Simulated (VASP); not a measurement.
# FeI2 (FeI2 monolayer) in VASP: single point with LDA+U

Aim: the single point of FeI2 (FeI2 monolayer) with LDA+U.

Program: VASP 6.6.1. These are calculated values, not measurements. Logs are shortened: lines on timing, memory, paths and dates and some standing lists are left out, and cuts for length are marked.

## Step 1: The cell of the first run

The cell holds a slab with vacuum, 3 atoms: a = 4.040 Å, b = 4.040 Å, c = 18.375 Å, α = 90.00°, β = 90.00°, γ = 120.00°.

## Step 2: Single point, LDA+U, collinear spin, ferromagnetic start

Input file INCAR:

```
SYSTEM = FeI2
PREC     = Accurate       ! precision mode
ENCUT    = 520            ! plane-wave cutoff, eV
EDIFF    = 1E-7           ! SCF threshold, eV
ISMEAR   = -1             ! smearing method
SIGMA    = 0.05           ! smearing width, eV
LREAL    = .False.        ! projectors in reciprocal space
LASPH    = .True.         ! aspherical terms in the spheres
NELM     = 150            ! most SCF steps
ALGO     = Normal         ! electronic algorithm
ISIF     = 2              ! what is computed and relaxed
LWAVE    = .False.        ! write WAVECAR
LCHARG   = .True.         ! write CHGCAR
ISPIN    = 2              ! spin polarisation
MAGMOM   = 4 0 0          ! initial moments
LORBIT   = 11             ! projections on sites
LMAXMIX  = 4              ! l up to which the mixer works
LDAU     = .True.         ! DFT+U
LDAUTYPE = 2            
LDAUL    = 2 -1           ! shell
LDAUU    = 4.73 0         ! U, eV
LDAUJ    = 0 0          
LDAUPRINT= 1            
GGA      = CA             ! functional
LELF     = .True.         ! ELF
LVHAR    = .True.       
NBANDS   = 22             ! bands
```

Input file KPOINTS:

```
Automatic mesh
0
Gamma
  7 7 1
  0 0 0
```

Input file POSCAR:

```
FeI2
1.0
    4.0400002130      0.0000000000      0.0000000000
   -2.0200001060      3.4987428160      0.0000000000
    0.0000000000      0.0000000000     18.3750000000
Fe I
1 2
Direct
    0.0000000000      0.0000000000      0.5000000000
    0.6666666670      0.3333333330      0.5918370000
    0.3333333330      0.6666666670      0.4081630000
```

Potentials or basis: VASP PAW LDA potentials, release 64 (Fe, I).

On the command line:

```console
> cat potpaw_LDA.64/Fe/POTCAR potpaw_LDA.64/I/POTCAR > POTCAR
> mpirun -np 1 vasp_std > vasp.out
```

OUTCAR:

```text
SYSTEM = FeI2
   PREC = Accurate
   ENCUT = 520
   EDIFF = 1E-7
   ISMEAR = -1
   LREAL = .False.
   LASPH = .True.
   NELM = 150
   ISIF = 2
   ISPIN = 2
   LORBIT = 11
   GGA = CA

 ion  position               nearest neighbor table
   1  0.000  0.000  0.500-   2 2.88   3 2.88   3 2.88   2 2.88   2 2.88   3 2.88
   2  0.667  0.333  0.592-   1 2.88   1 2.88   1 2.88
   3  0.333  0.667  0.408-   1 2.88   1 2.88   1 2.88

  LATTYP: Found a hexagonal cell.
 ALAT       =     4.0400002130
 C/A-ratio  =     4.5482670869

  Lattice vectors:

 A1 = (   4.0400002130,   0.0000000000,   0.0000000000)
 A2 = (  -2.0200001060,   3.4987428160,   0.0000000000)
 A3 = (   0.0000000000,   0.0000000000,  18.3750000000)

Analysis of symmetry for initial positions (statically):
=====================================================================
 Subroutine PRICEL returns:
 Original cell was already a primitive cell.

 Routine SETGRP: Setting up the symmetry group for a
 hexagonal supercell.

 Subroutine GETGRP returns: Found 12 space group operations
 (whereof 12 operations were pure point group operations)
 out of a pool of 24 trial point group operations.

The static configuration has the point symmetry D_3d.

Analysis of symmetry for dynamics (positions and initial velocities):
=====================================================================
 Subroutine PRICEL returns:
 Original cell was already a primitive cell.

 Routine SETGRP: Setting up the symmetry group for a
 hexagonal supercell.

 Subroutine GETGRP returns: Found 12 space group operations
 (whereof 12 operations were pure point group operations)
 out of a pool of 24 trial point group operations.

The dynamic configuration has the point symmetry D_3d.

Analysis of structural, dynamic, and magnetic symmetry:
=====================================================================
 Subroutine PRICEL returns:
 Original cell was already a primitive cell.

 Routine SETGRP: Setting up the symmetry group for a
 hexagonal supercell.

 Subroutine GETGRP returns: Found 12 space group operations
 (whereof 12 operations were pure point group operations)
 out of a pool of 24 trial point group operations.

The overall configuration has the point symmetry D_3d.

 Subroutine INISYM returns: Found 12 space group operations
 (whereof 12 operations are pure point group operations),
 and found     1 'primitive' translations

----------------------------------------------------------------------------------------

                                     Primitive cell

  volume of cell :     259.7292

  direct lattice vectors                    reciprocal lattice vectors
     4.040000213  0.000000000  0.000000000     0.247524739  0.142908475  0.000000000
    -2.020000106  3.498742816  0.000000000     0.000000000  0.285816950  0.000000000
     0.000000000  0.000000000 18.375000000     0.000000000  0.000000000  0.054421769

  length of vectors
     4.040000213  4.040000213 18.375000000     0.285816950  0.285816950  0.054421769

  position of ions in fractional coordinates (direct lattice)
     0.000000000  0.000000000  0.500000000
     0.666666667  0.333333333  0.591837000
     0.333333333  0.666666667  0.408163000

  ion indices of the primitive-cell ions
   primitive index   ion index
                 1           1
                 2           2
                 3           3

----------------------------------------------------------------------------------------

 KPOINTS: Automatic mesh

[... 59 lines left out ...]
   TEBEG  =    0.0;   TEEND  =   0.0 temperature during run
   PSTRESS=    0.0 pullay stress
   NELECT =      22.0000    total number of electrons
   NUPDOWN=      -1.0000    fix difference up-down
   EMIN   =  10.00;   EMAX   =-10.00  energy-range for DOS
   EFERMI =   0.00;   METHOD = LEGACY
   ISMEAR =    -1;   SIGMA  =   0.05  broadening in eV -4-tet -1-fermi 0-gaus
   EFERMI_NEDOS =   21; number of points for ismear=-14 and -15
   IALGO  =     38    algorithm
   IMIX   =      4    mixing-type and parameters
     AMIX     =   0.40;   BMIX     =  1.00
     AMIX_MAG =   1.60;   BMIX_MAG =  1.00
  volume/ion in A,a.u.               =      86.58       584.25
  Fermi-wavevector in a.u.,A,eV,Ry     =   0.718967  1.358650  7.033031  0.516913
  Thomas-Fermi vector in A             =   1.808041
   LORBIT       =     11    0 simple, 1 ext, 2 COOP (PROOUT), +10 PAW based schemes
 LDA+U is selected, type is set to LDAUTYPE =  2
   angular momentum for each species LDAUL =     2   -1
   U (eV)           for each species LDAUU =   4.7  0.0
   J (eV)           for each species LDAUJ =   0.0  0.0
   GGA     = CA    functional components
   LHFCALC =     F    Hartree Fock is set to
   AEXX    =    0.0000 exact exchange contribution
   IVDW    =     0    specifies the selected vdW correction
   LEPSILON=     F    determine dielectric tensor
   LRPA    =     F    only Hartree local field effects (RPA)
 spin polarized calculation
  energy-cutoff  :      520.00
  volume of cell :      259.73
 maximum number of plane-waves:      7019
 NGX is ok and might be reduce to    30
   NGX = 15   NGY = 15   NGZ = 69

atom =   1  type =  1  l = 2

 onsite density matrix

spin component  1

  0.9638 -0.0000 -0.0000  0.0120  0.0000
 -0.0000  0.9728  0.0000  0.0000  0.0120
 -0.0000  0.0000  0.9565 -0.0000  0.0000
  0.0120  0.0000 -0.0000  0.9728  0.0000
  0.0000  0.0120  0.0000  0.0000  0.9638

spin component  2

  0.1837  0.0000 -0.0000 -0.1790 -0.0000
  0.0000  0.4308 -0.0000  0.0000 -0.1790
 -0.0000 -0.0000  0.0198  0.0000  0.0000
 -0.1790  0.0000  0.0000  0.4308 -0.0000
 -0.0000 -0.1790  0.0000 -0.0000  0.1837

 occupancies and eigenvectors

  o =  0.0198  v =  0.0000  0.0000  0.0000  0.0000  0.0000 -0.0000  0.0000 -1.0000 -0.0000  0.0000      0.0000  0.0000  0.0000  0.0000  0.0000  0.0000  0.0000  0.0000  0.0000  0.0000
  o =  0.0897  v =  0.0000  0.0000  0.0000  0.0000  0.0000 -0.7523  0.2451  0.0000 -0.3948  0.4670      0.0000  0.0000  0.0000  0.0000  0.0000  0.0000  0.0000  0.0000  0.0000  0.0000
  o =  0.0897  v =  0.0000  0.0000  0.0000  0.0000  0.0000  0.4670  0.3948 -0.0000  0.2451  0.7523      0.0000  0.0000  0.0000  0.0000  0.0000  0.0000  0.0000  0.0000  0.0000  0.0000
  o =  0.5248  v =  0.0000  0.0000  0.0000  0.0000  0.0000 -0.3948 -0.4671  0.0000  0.7523  0.2451      0.0000  0.0000  0.0000  0.0000  0.0000  0.0000  0.0000  0.0000  0.0000  0.0000
  o =  0.5248  v =  0.0000  0.0000  0.0000  0.0000  0.0000  0.2451 -0.7523 -0.0000 -0.4671  0.3948      0.0000  0.0000  0.0000  0.0000  0.0000  0.0000  0.0000  0.0000  0.0000  0.0000
  o =  0.9555  v =  0.6978  0.3008  0.0000 -0.4846 -0.4333  0.0000  0.0000  0.0000  0.0000  0.0000      0.0000  0.0000  0.0000  0.0000  0.0000  0.0000  0.0000  0.0000  0.0000  0.0000
  o =  0.9555  v = -0.4333  0.4846 -0.0000  0.3008 -0.6978  0.0000  0.0000  0.0000  0.0000  0.0000      0.0000  0.0000  0.0000  0.0000  0.0000  0.0000  0.0000  0.0000  0.0000  0.0000
  o =  0.9565  v =  0.0000  0.0000 -1.0000 -0.0000 -0.0000  0.0000  0.0000  0.0000  0.0000  0.0000      0.0000  0.0000  0.0000  0.0000  0.0000  0.0000  0.0000  0.0000  0.0000  0.0000
  o =  0.9811  v = -0.4846  0.4333  0.0000 -0.6978  0.3008  0.0000  0.0000  0.0000  0.0000  0.0000      0.0000  0.0000  0.0000  0.0000  0.0000  0.0000  0.0000  0.0000  0.0000  0.0000
  o =  0.9811  v =  0.3008  0.6978 -0.0000  0.4333  0.4846  0.0000  0.0000  0.0000  0.0000  0.0000      0.0000  0.0000  0.0000  0.0000  0.0000  0.0000  0.0000  0.0000  0.0000  0.0000

 number of electron      22.0000008 magnetization       3.9999937

 Free energy of the ion-electron system (eV)
  ---------------------------------------------------
  ext. energy  EPLUGINS =         0.00000000
  ---------------------------------------------------
  free energy    TOTEN  =       -10.39695313 eV

  energy without entropy =      -10.37387582  energy(sigma->0) =      -10.38541448

 E-fermi :  -2.1822     XC(G=0):  -3.8716

 val. band max:       -2.2544950707   @ k =   0.1429   0.0000   0.0000
 cond. band min:      -2.1462052450   @ k =   0.1429   0.1429   0.0000
 fundamental gap:      0.1082898258
 Fermi energy:        -2.1821983251

 spin component 1

 k-point     1 :       0.0000    0.0000    0.0000
  band No.  band energies     occupation
      1     -15.3078      1.00000
      2     -14.7525      1.00000
      3      -7.9847      1.00000
      4      -7.9847      1.00000
      5      -7.8482      1.00000
      6      -7.1548      1.00000
[... 189 lines left out ...]
     21       5.8596      0.00000
     22       6.5184      0.00000
 Fermi energy:        -2.1821983251

 spin component 2

 k-point     1 :       0.0000    0.0000    0.0000
  band No.  band energies     occupation
      1     -15.1824      1.00000
      2     -14.6480      1.00000
      3      -6.3288      1.00000
      4      -3.9179      1.00000
      5      -3.7087      1.00000
      6      -3.7087      1.00000
[... 189 lines left out ...]
     21       6.1974      0.00000
     22       6.6083      0.00000

------------------------ aborting loop because EDIFF is reached ----------------------------------------

  FORCE on cell =-STRESS in cart. coord.  units (eV):
  Direction    XX          YY          ZZ          XY          YZ          ZX
  --------------------------------------------------------------------------------------
  -------------------------------------------------------------------------------------
  Total       -2.2041839     -2.2041839     -2.4887689     -0.0000000     -0.0000000      0.0000000
  in kB      -13.5968298    -13.5968298    -15.3523334     -0.0000000     -0.0000000      0.0000000
  external PRESSURE =     -14.1819977 kB  Pullay stress =       0.0000000 kB

 VOLUME and BASIS-vectors are now :
 -----------------------------------------------------------------------------
  energy-cutoff  :      520.00
  volume of cell :      259.73
      direct lattice vectors                 reciprocal lattice vectors
     4.040000213  0.000000000  0.000000000     0.247524739  0.142908475  0.000000000
    -2.020000106  3.498742816  0.000000000     0.000000000  0.285816950  0.000000000
     0.000000000  0.000000000 18.375000000     0.000000000  0.000000000  0.054421769

 POSITION                                       TOTAL-FORCE (eV/Angst)
 -----------------------------------------------------------------------------------
      0.00000      0.00000      9.18750         0.000000      0.000000      0.000000
      2.02000      1.16625     10.87500        -0.000000      0.000000     -0.736600
     -0.00000      2.33250      7.50000         0.000000      0.000000      0.736600
 -----------------------------------------------------------------------------------
    total drift:                               -0.000000      0.000000     -0.000000

  FREE ENERGIE OF THE ION-ELECTRON SYSTEM (eV)
  ---------------------------------------------------
  free  energy   TOTEN  =       -10.3969531350 eV

  energy  without entropy=      -10.3738758191  energy(sigma->0) =      -10.38541448

 total charge

# of ion       s       p       d       tot
------------------------------------------
    1        0.292   0.259   6.061   6.613
    2        1.516   2.763   0.018   4.297
    3        1.516   2.763   0.018   4.297
--------------------------------------------------
tot          3.324   5.785   6.098  15.207

 magnetization (x)

# of ion       s       p       d       tot
------------------------------------------
    1        0.022   0.019   3.576   3.618
    2        0.005   0.105  -0.000   0.111
    3        0.005   0.105  -0.000   0.111
--------------------------------------------------
tot          0.033   0.230   3.575   3.839
```

It took 1.7 min on 1 thread of Intel Xeon 6975P-C (Granite Rapids), shared host; peak memory 0.34 GiB.

Results:

| Quantity | Value |
| --- | --- |
| Free energy | -10.3970 eV |
| Largest force | 0.737 eV/Å |
| Band gap on the k mesh | zero (filled and empty bands overlap) |
| Net moment | 4.00 μB per cell |
| Site moments | Fe +3.62; I +0.11 μB |
| Valence electrons inside the program's atomic spheres | Fe 6.61; I 4.30 |

Forces on the atoms (eV/Å):
```
Fe   0.000  0.000  0.000
I    0.000  0.000 -0.737
I    0.000  0.000  0.737
```

Levels at points of the mesh, in eV from the Fermi level:
Spin up:
```tsv
k point	band 11	band 12	band 13	band 14	band 15	band 16
(0.00, 0.00, 0.00)	-0.85	-0.52	-0.52	3.05	4.12	5.19
```
Spin down:
| k point | band 7 | band 8 | band 9 | band 10 | band 11 | band 12 |
| --- | --- | --- | --- | --- | --- | --- |
| (0.00, 0.00, 0.00) | -0.71 | -0.71 | -0.40 | -0.40 | 1.89 | 2.54 |

Eigenvalues of the final occupation matrices:
```
    site  spin  trace               eigenvalues
site 1 d     1   4.83  0.96 0.96 0.96 0.98 0.98
site 1 d     2   1.25  0.02 0.09 0.09 0.52 0.52
```

Caveat: spin-orbit coupling is left out, which moves the levels of the heavy elements. The state reached can hang on the start; a lower one may exist.
